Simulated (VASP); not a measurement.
Consider the following.

```
K2S
1.0
    0.00000     3.72973     3.72973
    3.72973     0.00000     3.72973
    3.72973     3.72973     0.00000
K S
2 1
Direct
  0.25000   0.25000   0.25000
  0.75000   0.75000   0.75000
  0.00000   0.00000   0.00000
```

Calculation: PBE GGA, VASP's PBE PAW potentials (set 64) (plane waves; VASP). Run with 480 eV cut-off, 8×8×8 Γ-centred mesh, Gaussian smearing of 0.050 eV, potentials K_sv S.

Each row applies one change to this cell, which was relaxed at other settings and keeps the small stress of the first row; at a fixed cut-off the stress holds a Pulay part, so it need not integrate to ΔE exactly. Stress is in GPa, positive when the cell is compressed; gaps are those on the k-mesh, and 0.00 means metallic.

```
change                                            ΔE (meV/atom)   σxx   σyy   σzz  largest shear component, with its sign (GPa)  gap (eV)
------------------------------------------------  -------------  ----  ----  ----  --------------------------------------------  --------
none                                                        0.0  0.06  0.06  0.06                                          0.00      2.32
shear strain γ_xy = +0.5 % with the ions relaxed            0.0  0.05  0.05  0.05                                         -0.05      2.32
shear strain γ_xy = -0.5 % with the ions relaxed            0.0  0.05  0.05  0.05                                          0.05      2.32
shear strain γ_xy = +1.0 % with the ions relaxed            0.1  0.05  0.05  0.05                                         -0.08      2.32
shear strain γ_xy = -1.0 % with the ions relaxed            0.1  0.05  0.05  0.05                                          0.08      2.32
shear strain γ_xy = +1.5 % with the ions relaxed            0.2  0.05  0.05  0.05                                         -0.13      2.31
shear strain γ_xy = -1.5 % with the ions relaxed            0.2  0.05  0.05  0.05                                          0.13      2.31
shear strain γ_xy = +2.0 % with the ions relaxed            0.4  0.06  0.06  0.06                                         -0.17      2.31
shear strain γ_xy = -2.0 % with the ions relaxed            0.4  0.06  0.06  0.06                                          0.17      2.31
shear strain γ_xy = +2.5 % with the ions relaxed            0.6  0.06  0.06  0.06                                         -0.21      2.30
shear strain γ_xy = -2.5 % with the ions relaxed            0.6  0.06  0.06  0.06                                          0.21      2.30
shear strain γ_xy = +3.0 % with the ions relaxed            0.8  0.06  0.06  0.06                                         -0.25      2.30
shear strain γ_xy = -3.0 % with the ions relaxed            0.8  0.06  0.06  0.06                                          0.25      2.30
```

Failed runs are left out, and for metals the shear rows, which the mesh's noise covers.

The compound is K2S in the antifluorite structure.
